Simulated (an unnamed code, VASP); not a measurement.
# TiSi in two plane-wave programs

One calculation is typed for both programs; each brings its own data sets. How far apart do they land? The cell is generated by rule, not measured, and may not be a known phase. The cell is taken from a series of runs on this material, whose earlier steps may have relaxed, scaled, displaced or heated it; both programs get it as it stands.

Program: the unnamed code. Level of theory: plane waves, with VASP 6.6.1 beside it; PBEsol. Results are calculated unless marked as measured.

The structure was built from a prototype and need not be the compound's stable phase.

## (1) Starting point

It takes space group P6_3/mmc (No. 194, hexagonal). The conventional cell has a = 4.346 Å, b = 4.346 Å, c = 4.903 Å, α = 90.00°, β = 90.00°, γ = 120.00°. Nearest to Ti lie 5 Si at 2.45 to 2.51 Å. Nearest to Si lie 5 Ti at 2.45 to 2.51 Å. Farther neighbours are not listed.

Coordinates:

```cif
data_structure
_symmetry_space_group_name_H-M 'P6_3/mmc'
_symmetry_Int_Tables_number 194
_cell_length_a 4.3457
_cell_length_b 4.3457
_cell_length_c 4.9034
_cell_angle_alpha 90.000
_cell_angle_beta 90.000
_cell_angle_gamma 120.000
_cell_volume 80.19
loop_
_atom_site_label
_atom_site_type_symbol
_atom_site_symmetry_multiplicity
_atom_site_Wyckoff_symbol
_atom_site_fract_x
_atom_site_fract_y
_atom_site_fract_z
_atom_site_occupancy
Ti1 Ti 2 c 0.33333 0.66667 0.25000 1
Si1 Si 2 d 0.66667 0.33333 0.25000 1
```

## (2) the unnamed code: zone-centre phonons, PBEsol

The unnamed code runs on its default PAW (the set named soft_2) files.

Second derivatives magnify differences that forces hide, and they need a tight electronic threshold.

input.yaml

```yaml
crystal:
  lattice:
    - [4.3456968558, 0.0, 0.0]
    - [-2.1728484279, 3.7634838742, 0.0]
    - [0.0, 0.0, 4.9033771216]
  atoms:
    - { symbol: Ti, position: [0.3333333333, 0.6666666667, 0.25] }
    - { symbol: Ti, position: [0.6666666667, 0.3333333333, 0.75] }
    - { symbol: Si, position: [0.6666666667, 0.3333333333, 0.25] }
    - { symbol: Si, position: [0.3333333333, 0.6666666667, 0.75] }
kpoints:
  mp_grid: { grid: [12, 12, 8] }
hamiltonian:
  xc: pbesol
scf:
  occupations: { method: methfessel_paxton, width: 0.2 }
output:
  eigenvalues: true
phonons:
  method: dfpt
```

The run is started by

```
> dft run input.yaml --threads 4 --pin off --max-ram 7168MiB --backend cpu --events-out ev --progress --plain --runs-dir out
```

Numbers of over 12 decimals in the logs are rounded to 6 here.

Output:

```text
zone centre: on kpoints.mp_grid the ground state, and the responses unless they are solved on pairs of k-points, stand on 215 of the mesh's 1152 k-points, reduced under 4 symmetry operations, with k and −k counted as one. Each operation leaves every solved displacement unchanged or reverses it
Engine: dft, aarch64-unknown-linux-gnu
Pseudopotentials: kind: paw
Pseudopotential: Ti, paw, valence charge 12, recommended cutoff 420 eV (normal), Ti.paw
Pseudopotential: Si, paw, valence charge 4, recommended cutoff 420 eV (normal), Si.paw
Functional definition: PBEsol
  exchange = pbesol_x
  correlation = pbesol_c
Crystal: 4 atoms, lattice volume = 80.195 Å³
Basis set: ecut = 420 eV, 1547 PW (Γ), exchange–correlation on 60×60×72 points (8 copies of the dense FFT grid, shifted against one another)
Bands: 20, of which v1, the nominal top of the filled ones, is band 16 counted from 1 (15 counted from 0)
Symmetry: 24 space group operations
k-points: 215 of 1152 (irreducible under 4 space group operations, time reversal used)
Non-local potential: Ti, projectors of the file, l = 0: 3, l = 1: 2, l = 2: 3, l = 3: 1
Non-local potential: Si, projectors of the file, l = 0: 2, l = 1: 2, l = 2: 2
PAW form: soft (Blöchl's): semilocal exchange-correlation on the pseudo side does not see the compensation charge
PAW frozen core: Ti, regenerated for the run's functional, and the local potential with it (the file was generated under x = pbe(κ = 0.804, μ = 0.219515), c = pbe(β = 0.066725))
PAW frozen core: Si, regenerated for the run's functional, and the local potential with it (the file was generated under x = pbe(κ = 0.804, μ = 0.219515), c = pbe(β = 0.066725))
PAW one-centre angular grid: Ti, 590 points (default); XC on 64 Gauss nodes
PAW one-centre angular grid: Si, 110 points (default); XC on 64 Gauss nodes
Initial density: superposition of atomic densities (neutral atoms: chi_scale 0, normalization atom), corrected by the library's trained network
Initial wavefunctions: pseudopotential atomic-orbital guess
Functional: x = pbesol(κ = 0.804, μ = 0.123457), c = pbesol(β = 0.046)
SCF iter   1: F=—  HF=-6191.038151 eV  |F-HF|=—  |Δ(HF+E_count)|=         —  Δρ=7.45e-3  dr2=3.69e-2  ethr=1.77e-3  ⟨swp⟩=5.0  Hψ=19767  notcnv=0
preconditioner: auto → Kerker (q_TF=auto, 2.341 Å⁻¹)  [metal: Δε(μ)=0.037 eV  Ē_g=4.269 eV  σ=0.200 eV  W_gap=0.15  n_scr=20 (ndim 8)  ℏωp=16.6 eV  f_vac=0.001  D(μ)=0.59/eV (n_scr^D=0)]
SCF iter   2: F=—  HF=-6191.027777 eV  |F-HF|=—  |Δ(HF+E_count)|=   1.04e-2  S|Δr|=    0.00e0  Δρ=2.99e-3  dr2=6.49e-3  ethr=1.15e-4  ⟨swp⟩=2.0  Hψ=8579  notcnv=0
SCF iter   3: F=—  HF=-6191.026048 eV  |F-HF|=—  |Δ(HF+E_count)|=   1.73e-3  S|Δr|=    0.00e0  Δρ=1.03e-3  dr2=8.50e-4  ethr=2.03e-5  ⟨swp⟩=2.6  Hψ=7324  notcnv=0
SCF iter   4: F=—  HF=-6191.025933 eV  |F-HF|=—  |Δ(HF+E_count)|=   1.16e-4  S|Δr|=    0.00e0  Δρ=2.74e-4  dr2=6.55e-5  ethr=2.66e-6  ⟨swp⟩=2.2  Hψ=5934  notcnv=0
SCF iter   5: F=—  HF=-6191.025948 eV  |F-HF|=—  |Δ(HF+E_count)|=   1.58e-5  S|Δr|=    0.00e0  Δρ=6.80e-5  dr2=7.67e-6  ethr=2.05e-7  ⟨swp⟩=2.0  Hψ=5940  notcnv=0
SCF iter   6: F=—  HF=-6191.025951 eV  |F-HF|=—  |Δ(HF+E_count)|=   2.91e-6  S|Δr|=    0.00e0  Δρ=1.65e-5  dr2=4.15e-7  ethr=2.40e-8  ⟨swp⟩=2.0  Hψ=5874  notcnv=0
SCF iter   7: F=—  HF=-6191.025952 eV  |F-HF|=—  |Δ(HF+E_count)|=   3.29e-7  S|Δr|=    0.00e0  Δρ=4.43e-6  dr2=2.01e-8  ethr=1.30e-9  ⟨swp⟩=2.0  Hψ=5789  notcnv=0
SCF iter   8: F=—  HF=-6191.025952 eV  |F-HF|=—  |Δ(HF+E_count)|=   3.32e-9  S|Δr|=    0.00e0  Δρ=9.39e-7  dr2=7.59e-10  ethr=6.29e-11  ⟨swp⟩=2.2  Hψ=5871  notcnv=0
SCF iter   9: F=—  HF=-6191.025952 eV  |F-HF|=—  |Δ(HF+E_count)|=  3.59e-10  S|Δr|=    0.00e0  Δρ=2.26e-7  dr2=3.89e-11  ethr=2.37e-12  ⟨swp⟩=2.0  Hψ=5523  notcnv=0
SCF iter  10: F=-6191.025952 eV  HF=-6191.025952 eV  |F-HF|=9.09e-13  |Δ(HF+E_count)|=  1.73e-11  S|Δr|=    0.00e0  Δρ=6.89e-8  dr2=4.36e-12  ethr=1.00e-12  ⟨swp⟩=5.5  Hψ=17948  notcnv=0
SCF 1 converged in 10 iterations: F = -6191.025952 eV  dr2 = 4.36e-12
  greatest PAW one-centre occupation: 0.999 electrons in one spin orbital (limit 2), on the Ti atom at site 1 (counted from 0), in its partial waves of l = 0
DFPT response loops at Γ: preconditioner auto → Kerker (q_TF=auto, 2.341 Å⁻¹) (partly filled bands, converged f_vac=0.000); β = 1.00, the filter's whole step (`scf.mixing.beta` (0.50) is not read by the response loops under this deck's `scf.mixing.preconditioner`; to damp them name `kerker` or `kerker_dos`, under which they read `scf.mixing.beta`, and type it under 1.00, their step now; both keys bind the ground state too); Broyden in place of MSR1
SCF converged after 10 iterations
Stability not checked: this state was not tested for a lower state beside it, because cold or Methfessel-Paxton smearing, or corrected tetrahedra, fill the levels in a way that the test cannot read (fill_not_monotonic; see scf.lower_state_search)
Free energy (F): -6191.025952 eV
Harris-Foulkes:  -6191.025952 eV  (|F-HF|=9.09e-13)
Internal energy: -6191.031068 eV  (E = F + TS)
E sigma→0 (E₀):  -6191.027231 eV
Entropy (-TS):   0.005117 eV (1.279 meV/atom)
Fermi energy:    7.901991 eV
--- Per-component energies (eV) ---
  E_band       = -412.099139
  E_kinetic    = 625.011031
  E_local      = -2402.259266  (includes V_loc(G=0)·N_el)
  E_nonlocal   = 73.479687
  E_hartree    = 987.254862
  E_xc         = -302.893643
  E_vxc        = -336.667917  (∫ρ·V_xc dr)
  E_paw        = -3043.127187  (= ΣΔE_a)
  E_vpaw       = -346.172525  (= ΣTr[D̂ρ^β])
  E_aug_tail   = 0.000231  (compensation charges beyond the density's cutoff)
  E_ewald      = -2128.838673
  E_core_change = 0.341890  (= ΣΔE_core)
  E_smearing   = 0.005117  (= −TS)
  E_closure    = 0.000000  (closes the sum)
  Σ components = -6191.025952   (vs F -6191.025952, Δ=0.00e0)
--- Band table (eV; the first three rows and the last of 215) ---
  k-point 0: bands = [... 12 lower, 6.3168, 6.7998, 6.7998, 8.1143, 8.1143, 8.7270, 9.8731, 9.8731]
  k-point 1: bands = [... 12 lower, 6.2876, 6.6803, 6.6803, 8.3124, 8.3124, 8.4836, 9.9265, 9.9265]
  k-point 2: bands = [... 12 lower, 6.2242, 6.4618, 6.4618, 7.8383, 8.7523, 8.7523, 10.0103, 10.0103]
  k-point 214: bands = [... 12 lower, 6.1174, 6.1174, 7.1748, 7.1748, 8.6337, 8.6337, 9.6544, 9.6544]
--- Phonons (Γ-DFPT): 4 representative perturbations + reference, on 215 of 1152 k-points (Σ response iterations 12) ---
  k mesh reduced under 4 symmetry operations, with k and −k counted as one. Each operation leaves every solved displacement unchanged or reverses it
  ASR residual: 2.093e-5 → 0.000e0 eV/Å²; symmetrization residual: 4.081e-6 eV/Å²
  ASR residual per site (eV/Å²): 2.09e-5 2.09e-5 5.62e-6 5.62e-6
  Γ frequencies (cm⁻¹): 0.00 0.00 0.00 114.83 164.07 164.07 335.15 335.15 359.24 359.24 430.56 442.72
  non-analytic LO–TO correction: not included (Born effective charges unavailable; polar crystals: no LO–TO splitting at Γ)
```

Wall time 35 s (4 threads of Arm Neoverse V2, shared host); peak memory 1.5 GiB.

The column dr2 measures how far the density is from self-consistency, as an energy; F and HF (Harris–Foulkes) agree once it is small.

[end of part 1 of 3]

[Lines on the potential files, build, host, timing and source positions are cut from VASP's logs without a mark.]

[Logs are printed without paths, hosts, clocks, repeated set-up lines and the standing remarks that a program may print on its own settings, such as how far it seeks lower states.]

[Hosts, paths, dates, database ids (printed as entryN), source tags and the programs' standing remarks are cut or masked in the printed files.]

[VASP runs that did not converge can be left out without a line of their own.]
